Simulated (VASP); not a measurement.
Output of a VASP run:

File OSZICAR:
```
       N       E                     dE             d eps       ncg     rms          rms(c)
DAV:   1     0.589391758726E+03    0.58939E+03   -0.20047E+04  3040   0.142E+03
DAV:   2     0.258624209179E+02   -0.56353E+03   -0.54618E+03  3224   0.437E+02
DAV:   3    -0.445741818688E+02   -0.70437E+02   -0.64848E+02  3660   0.163E+02
DAV:   4    -0.529719328122E+02   -0.83978E+01   -0.81721E+01  4888   0.475E+01
DAV:   5    -0.534453891178E+02   -0.47346E+00   -0.47262E+00  4948   0.997E+00    0.357E+01
DAV:   6    -0.703138239069E+02   -0.16868E+02   -0.17513E+02  3632   0.155E+02    0.420E+01
DAV:   7    -0.457369574272E+02    0.24577E+02   -0.57041E+01  3640   0.811E+01    0.834E+00
DAV:   8    -0.470536647385E+02   -0.13167E+01   -0.17141E+01  4604   0.247E+01    0.139E+01
DAV:   9    -0.456187358790E+02    0.14349E+01   -0.52269E+00  4336   0.227E+01    0.192E+00
DAV:  10    -0.456527506046E+02   -0.34015E-01   -0.36663E-01  3792   0.318E+00    0.146E+00
DAV:  11    -0.456589767806E+02   -0.62262E-02   -0.10359E-01  3544   0.183E+00    0.123E+00
DAV:  12    -0.456499626154E+02    0.90142E-02   -0.32368E-02  3752   0.149E+00    0.414E-01
DAV:  13    -0.456487966249E+02    0.11660E-02   -0.25298E-03  4376   0.267E-01    0.267E-01
DAV:  14    -0.456482449586E+02    0.55167E-03   -0.14636E-03  3712   0.178E-01    0.142E-01
DAV:  15    -0.456481453760E+02    0.99583E-04   -0.61902E-04  4188   0.201E-01    0.330E-02
DAV:  16    -0.456481429288E+02    0.24471E-05   -0.23529E-05  4256   0.337E-02    0.275E-02
DAV:  17    -0.456481407991E+02    0.21297E-05   -0.94993E-07  1972   0.961E-03    0.216E-02
DAV:  18    -0.456481372993E+02    0.34998E-05   -0.66840E-06  3608   0.242E-02    0.403E-03
DAV:  19    -0.456481369749E+02    0.32443E-06   -0.72188E-07  1624   0.681E-03
   1 F= -.45648137E+02 E0= -.45537205E+02  d E =-.221863E+00  mag=     0.0000     0.0000     0.0000
```

OUTCAR:
```
------------------------ aborting loop because EDIFF is reached ----------------------------------------
  FORCE on cell =-STRESS in cart. coord.  units (eV):
  Direction    XX          YY          ZZ          XY          YZ          ZX
  --------------------------------------------------------------------------------------
  Total       -1.7115838     -1.7115838     -1.7115838      0.0000000     -0.0000000      0.0000000
  in kB      -33.2177910    -33.2177910    -33.2177910      0.0000000     -0.0000000      0.0000000
  external PRESSURE =     -33.2177910 kB  Pullay stress =       0.0000000 kB
  volume of cell :       82.55
      direct lattice vectors                 reciprocal lattice vectors
     0.000000000  3.455965000  3.455965000    -0.144677391  0.144677391  0.144677391
     3.455965000  0.000000000  3.455965000     0.144677391 -0.144677391  0.144677391
     3.455965000  3.455965000  0.000000000     0.144677391  0.144677391 -0.144677391
 POSITION                                       TOTAL-FORCE (eV/Angst)
 -----------------------------------------------------------------------------------
      3.45596      3.45596      3.45596         0.000000      0.000000      0.000000
      5.18395      5.18395      5.18395        -0.000000     -0.000000      0.000000
      0.86399      0.86399      0.86399        -0.000000     -0.000000     -0.000000
      0.86399      2.59197      2.59197        -0.000000     -0.000000     -0.000000
      2.59197      2.59197      0.86399        -0.000000     -0.000000     -0.000000
      2.59197      0.86399      2.59197        -0.000000     -0.000000     -0.000000
 -----------------------------------------------------------------------------------
    total drift:                                0.000000      0.000000      0.000000
  FREE ENERGIE OF THE ION-ELECTRON SYSTEM (eV)
  ---------------------------------------------------
  free  energy   TOTEN  =       -45.6481369749 eV

  energy  without entropy=      -45.4262735097  energy(sigma->0) =      -45.53720524

 total charge

# of ion       s       p       d       tot
------------------------------------------
    1        2.236   5.979   1.616   9.831
    2        2.236   5.979   1.616   9.831
    3        0.540   0.545   8.289   9.374
    4        0.540   0.545   8.289   9.374
    5        0.540   0.545   8.289   9.374
    6        0.540   0.545   8.289   9.374
--------------------------------------------------
tot          6.633  14.139  36.387  57.159

 magnetization (x)

# of ion       s       p       d       tot
------------------------------------------
    1       -0.000   0.000   0.000   0.000
    2       -0.000   0.000   0.000   0.000
    3       -0.000   0.000   0.000   0.000
    4       -0.000  -0.000  -0.000  -0.000
    5       -0.000  -0.000   0.000   0.000
    6       -0.000   0.000   0.000   0.000
--------------------------------------------------
tot         -0.000   0.000   0.000   0.000

 magnetization (y)

# of ion       s       p       d       tot
------------------------------------------
    1        0.000  -0.000  -0.000  -0.000
    2        0.000  -0.000  -0.000  -0.000
    3       -0.000   0.000  -0.000   0.000
    4        0.000   0.000  -0.000  -0.000
    5        0.000  -0.000   0.000  -0.000
    6       -0.000  -0.000   0.000  -0.000
--------------------------------------------------
tot          0.000  -0.000  -0.000  -0.000

 magnetization (z)

# of ion       s       p       d       tot
...
```
(Selected blocks of OUTCAR.)

### POSCAR
```
ZrNi2
1
    0.0000000000     3.4559650000     3.4559650000
    3.4559650000     0.0000000000     3.4559650000
    3.4559650000     3.4559650000     0.0000000000
Zr Ni
2 4
Direct
  0.5000000000   0.5000000000   0.5000000000
  0.7500000000   0.7500000000   0.7500000000
  0.1250000000   0.1250000000   0.1250000000
  0.6250000000   0.1250000000   0.1250000000
  0.1250000000   0.1250000000   0.6250000000
  0.1250000000   0.6250000000   0.1250000000
```

Problem. Reconstruct the remaining input files.

Solution. One answer among several that fit: the input of the run itself, PBEsol GGA with spin-orbit coupling, plane waves, VASP's PBE PAW potentials (set 64).

### KPOINTS
```
Automatic mesh
0
gamma
 7 7 7
0 0 0
```

INCAR:
```
SIGMA  =  0.272
LORBIT  =  11   ! lm-projected
ALGO  =  Normal
LASPH  =  .TRUE.   ! aspherical one-centre terms
LCHARG  =  .FALSE.
PREC  =  Accurate
EDIFF  =  1E-6
LSORBIT  =  .TRUE.
LREAL  =  .FALSE.
LWAVE  =  .FALSE.
MAGMOM  =  18*0.0
NELM  =  100
LMAXMIX  =  4
SYSTEM  =  ZrNi2
GGA  =  PS   ! PBEsol
LNONCOLLINEAR  =  .TRUE.
GGA_COMPAT  =  .FALSE.
ENCUT  =  300   ! plane-wave cut-off (eV)
ISIF  =  2   ! forces and stress, cell fixed
ISMEAR  =  0   ! Gaussian
```

POTCAR, in this order: Zr_sv Ni (PBE.64 set). Program: vasp_ncl.

At this cut-off the stress carries a Pulay error, which pulls relaxed volumes low.

The structure comes from a computed database's ZrNi2 entry (Fd-3m); how it stands against other phases isn't given here. The cell was not relaxed at this level. The run is one of a series of settings (GGA_COMPAT = .FALSE., LNONCOLLINEAR = .TRUE., LSORBIT = .TRUE., MAGMOM = 0.0 0.0 0.0 0.0 0.0 0.0 0.0 0.0 0.0 0.0 0.0 0.0 0.0 0.0 0.0 0.0 0.0 0.0, program vasp_ncl against the base run), some of them coarse on purpose.
